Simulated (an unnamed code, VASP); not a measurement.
# Cross-check of GaN (GaN (110), 5 units) between VASP and the unnamed code, part 2 of 2

Aim: how closely do two programs agree when they are given the same cell, functional and k mesh? The cell is taken from a series of runs on this material, whose earlier steps may have relaxed, scaled, displaced or heated it; both programs get it as it stands.

VASP 6.6.1 and the unnamed code.

So far: Set-up; VASP: single point, PBE, pair 1; the unnamed code: single point, PBE, pair 1; Comparison.

### 5. VASP: single point, PBE, pair 2

Level of this step: PBE; plane waves and PAW (Ga_d, N) (VASP).

A single point takes one fixed geometry, so differences don't come from the geometry; what else differs is listed under the comparison. This pair takes another cell of the material, with 16 atoms against 10 for the pair before.

File INCAR:

```
SYSTEM = GaN
PREC = Accurate
ENCUT = 520
EDIFF = 1E-06
NELM = 120
ISMEAR = 0
SIGMA = 0.01
LREAL = .FALSE.
ALGO = Normal
GGA = PE
NBANDS = 89
LORBIT = 11
LWAVE = .FALSE.
LCHARG = .FALSE.
ISIF = 2
LDIPOL = .TRUE.
IDIPOL = 3
DIPOL = 0.5 0.5 0.5
LVHAR = .TRUE.
LASPH = .TRUE.
GGA_COMPAT = .FALSE.
EFERMI = MIDGAP
NELMDL = -8
KPAR = 4
```

File POSCAR:

```
GaN
1.0
    3.1819805200      0.0000000000      0.0000000000
    0.0000000000      4.5000000000      0.0000000000
    0.0000000000      0.0000000000     29.1369318037
Ga N
8 8
Direct
    0.5000000000      0.5412722643      0.3124982961
    0.0000000000      0.9942992840      0.3594804369
    0.5000000000      0.4933665631      0.4171878207
    0.0000000000      0.9918082878      0.4720098273
    0.5000000000      0.4918082878      0.5279901729
    0.0000000000      0.9933665631      0.5828121795
    0.5000000000      0.4942992840      0.6405195632
    0.0000000000      0.0412722643      0.6875017041
    0.0000000000      0.7464208622      0.3040598691
    0.5000000000      0.2423637431      0.3608298168
    0.0000000000      0.7460134046      0.4164913024
    0.5000000000      0.2444555908      0.4722989117
    0.0000000000      0.7444555908      0.5277010884
    0.5000000000      0.2460134046      0.5835086978
    0.0000000000      0.7423637431      0.6391701834
    0.5000000000      0.2464208621      0.6959401310
```

File KPOINTS:

```
Automatic mesh
0
Gamma
8 6 1
0 0 0
```

Potentials, in the order of the species: Ga_d and N (PBE family, release 64).

Launch:

```sh
$ mpirun -np 4 vasp_std
```

Numbers of over 12 decimals in the logs are rounded to 6 here.

What it wrote:

```text
[banner, memory and clock lines left out]
running    4 mpi-ranks, on    1 nodes
[...]
LDA part: xc-table for (Slater+PW92), standard interpolation
 POSCAR, INCAR and KPOINTS ok, starting setup
[...]
entering main loop
       N       E                     dE             d eps       ncg     rms          rms(c)
DAV:   1     0.189631909534E+04    0.18963E+04   -0.64793E+04  4112   0.227E+03
DAV:   2     0.376911304074E+03   -0.15194E+04   -0.14250E+04  3720   0.695E+02
DAV:   3    -0.505953572077E+02   -0.42751E+03   -0.40746E+03  4719   0.244E+02
DAV:   4    -0.107250866716E+03   -0.56656E+02   -0.55639E+02  4240   0.868E+01
[...]
DAV:  30    -0.940418934519E+02   -0.16874E-05   -0.15281E-07  2688   0.471E-03    0.279E-04
DAV:  31    -0.940418947261E+02   -0.12743E-05   -0.94406E-08  2423   0.226E-03    0.156E-04
DAV:  32    -0.940418949820E+02   -0.25587E-06   -0.62432E-08  2528   0.201E-03
   1 F= -.94041895E+02 E0= -.94041895E+02  d E =0.000000E+00
```

Hardware: 4 MPI ranks of Intel Xeon 6975P-C (Granite Rapids), shared host.

OUTCAR, selected parts (step 5):

```text
  Total        6.9140900      3.5024248      0.0387323      0.0000000      0.0000000      0.0000000
  in kB       26.5516650     13.4501012      0.1487407      0.0000000      0.0000000      0.0000000
  external PRESSURE =      13.3835023 kB  Pullay stress =       0.0000000 kB

 POSITION                                       TOTAL-FORCE (eV/Angst)
 -----------------------------------------------------------------------------------
      1.59099      2.43573      9.10524         0.000000      0.022799     -0.009022
      0.00000      4.47435     10.47416         0.000000      0.002167     -0.003141
      1.59099      2.22015     12.15557         0.000000      0.004695      0.001185
      0.00000      4.46314     13.75292         0.000000     -0.000039     -0.001533
      1.59099      2.21314     15.38401         0.000000     -0.000039      0.001533
      0.00000      4.47015     16.98136         0.000000      0.004695     -0.001185
      1.59099      2.22435     18.66277         0.000000      0.002167      0.003141
      0.00000      0.18573     20.03169         0.000000      0.022799      0.009022
      0.00000      3.35889      8.85937         0.000000     -0.020694     -0.003933
      1.59099      1.09064     10.51347         0.000000     -0.006488     -0.001668
      0.00000      3.35706     12.13528         0.000000     -0.001465      0.005732
      1.59099      1.10005     13.76134         0.000000     -0.000975      0.000006
      0.00000      3.35005     15.37559         0.000000     -0.000975     -0.000006
      1.59099      1.10706     17.00165         0.000000     -0.001465     -0.005732
      0.00000      3.34064     18.62346         0.000000     -0.006488      0.001668
      1.59099      1.10889     20.27756         0.000000     -0.020694      0.003933
 -----------------------------------------------------------------------------------
    total drift:                                0.000000     -0.001083      0.000007

  FREE ENERGIE OF THE ION-ELECTRON SYSTEM (eV)
  ---------------------------------------------------
  free  energy   TOTEN  =       -94.0418949820 eV

  energy  without entropy=      -94.0418949820  energy(sigma->0) =      -94.04189498

[... 3 further parts left out ...]
[key lines of the parts left out:]
E-fermi :  -0.1568
```

### 6. The unnamed code: single point, PBE, pair 2

The same cell, functional and mesh now go to the unnamed code, which takes its cutoff from its data sets.

The cell is taken from a series of runs on this material, whose earlier steps may have relaxed, scaled, displaced or heated it; both programs get it as it stands.

File input.yaml:

```yaml
crystal:
  lattice:
    - [3.18198052, 0.0, 0.0]
    - [0.0, 4.5, 0.0]
    - [0.0, 0.0, 29.1369318037]
  atoms:
    - { symbol: Ga, position: [0.5, 0.5412722642, 0.3124982961] }
    - { symbol: "N", position: [0.0, 0.7464208621, 0.3040598689] }
    - { symbol: Ga, position: [0.0, -0.0057007143, 0.3594804362] }
    - { symbol: "N", position: [0.5, 0.2423637435, 0.3608298174] }
    - { symbol: Ga, position: [0.5, 0.4933665638, 0.4171878204] }
    - { symbol: "N", position: [0.0, 0.7460134057, 0.4164913027] }
    - { symbol: Ga, position: [0.0, -0.008191711, 0.4720098268] }
    - { symbol: "N", position: [0.5, 0.2444555912, 0.4722989118] }
    - { symbol: Ga, position: [0.5, 0.4918082867, 0.5279901724] }
    - { symbol: "N", position: [0.0, 0.7444555905, 0.5277010885] }
    - { symbol: Ga, position: [0.0, -0.0066334376, 0.5828121792] }
    - { symbol: "N", position: [0.5, 0.2460134036, 0.5835086982] }
    - { symbol: Ga, position: [0.5, 0.4942992824, 0.6405195625] }
    - { symbol: "N", position: [0.0, 0.7423637426, 0.639170184] }
    - { symbol: Ga, position: [0.0, 0.0412722644, 0.6875017041] }
    - { symbol: "N", position: [0.5, 0.2464208622, 0.6959401308] }
kpoints:
  mp_grid: { grid: [8, 6, 1] }
hamiltonian:
  xc: pbe
  pseudopotentials: { kind: paw, paw: { folder: soft_1 } }
scf:
  occupations: { method: fixed }
  convergence: { dr2_threshold: 1.0e-09 }
efield:
  axis: 3
  dipole_correction: true
  ramp_position: 0.97
  ramp_width: 0.06
output:
  eigenvalues: true
  write_potential: true
  write_density: true
  volumetric_format: npy
  elf: true
```

Launch:

```sh
$ dft run input.yaml --threads 4 --pin off --max-ram 8192MiB --backend cpu --events-out ev --progress --plain --runs-dir out
```

What it wrote:

```text
[...]
Crystal: 16 atoms, lattice volume = 417.209 Å³
Basis set: ecut = 420 eV, 8161 PW (Γ)
Bands: 88, of which v1, the nominal top of the filled ones, is band 72 counted from 1 (71 counted from 0)
Symmetry: 2 space group operations
k-points: 20 of 48 (time reversal used)
[...]
k-point 0: bands = [... 68 lower, 0.8154, 0.9195, 0.9622, 0.9911, 2.5269, 3.2084, 4.3611, 4.5115, ... 12 higher]
  k-point 1: bands = [... 68 lower, 0.6575, 0.7206, 0.8006, 0.9883, 3.2682, 3.5349, 4.4152, 4.7113, ... 12 higher]
  k-point 2: bands = [... 68 lower, 0.2406, 0.2441, 0.8026, 0.8311, 4.1732, 4.1989, 4.9276, 5.1383, ... 12 higher]
  k-point 19: bands = [... 68 lower, -0.1452, -0.1452, 0.7093, 0.7093, 4.2573, 4.2573, 6.0638, 6.0638, ... 12 higher]
[key lines of the parts left out:]
SCF converged after 14 iterations
Free energy (F): -33340.132544 eV
Fermi energy:    0.991127 eV
Dipole field:    D = -0.000000 V/Å  (p = -0.000000 e·Å, saw-weighted, corrected)
Work function:   Φ+ = 5.7987 eV   Φ− = 5.7987 eV
```

The job ended after 33 s (4 threads of Arm Neoverse V2, shared host; peak memory 1.4 GiB).

### 7. Comparison

Compared:

```
              quantity  unnamed  VASP  difference
gap on the k mesh (eV)   1.536  1.534      +0.002
```

A gap on the mesh is an upper bound, since the band edges may lie between its points. Where the cell holds vacuum, a pressure given here is an average over it and none of the material.

### 8. Summary of results

| Quantity | Value |
| --- | --- |
| difference in gap on the k mesh (single point, PBE, pair 1) | 0.0048 eV |
| difference in gap on the k mesh (single point, PBE, pair 2) | 0.0023 eV |

The difference in gap on the k mesh is 0.0048 eV (single point, PBE, pair 1), within the 0.08 eV picked in this series as the mark of a large difference. VASP runs on this material, other cells and data sets included, that failed, so that no pair exists: relaxation of the atoms, PBE (timeout). 1 further pair of this series is not shown here. How closely two codes agree says nothing of how well the functional describes the real material.

[Lines on the potential files, build, host, timing and source positions are cut from VASP's logs without a mark.]

[Logs are printed without paths, hosts, clocks, repeated set-up lines and the standing remarks that a program may print on its own settings, such as how far it seeks lower states.]

[Hosts, paths, dates, database ids (printed as entryN), source tags and the programs' standing remarks are cut or masked in the printed files.]

[VASP runs that did not converge can be left out without a line of their own.]
